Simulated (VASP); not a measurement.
Here is the system:

```
NbC
1.0
    0.00000     2.21783     2.21783
    2.21783     0.00000     2.21783
    2.21783     2.21783     0.00000
Nb C
1 1
Direct
  0.00000   0.00000   0.00000
  0.50000   0.50000   0.50000
```

Level of theory: r2SCAN meta-GGA, VASP's PBE PAW potentials (set 64) (plane waves; VASP 6.6.1). Run with 520 eV cut-off, 14×14×14 Γ-centred mesh, first-order Methfessel-Paxton smearing of 0.10 eV, potentials Nb_sv C.

Task: The job: NbC (rock salt), 2 atoms, r2SCAN, static run, 520 eV, 14×14×14 Γ-centred mesh. Roughly how much core time does it take on a busy server core?

Result: About 4 core-minutes (one run on a shared machine, a rough figure). It had 104 irreducible k-points, 12 bands, up to 609 plane waves and 21 electronic steps.

The compound is NbC in the rock salt structure. This cell is one point of a volume scan, at 0.97 of the reference volume.
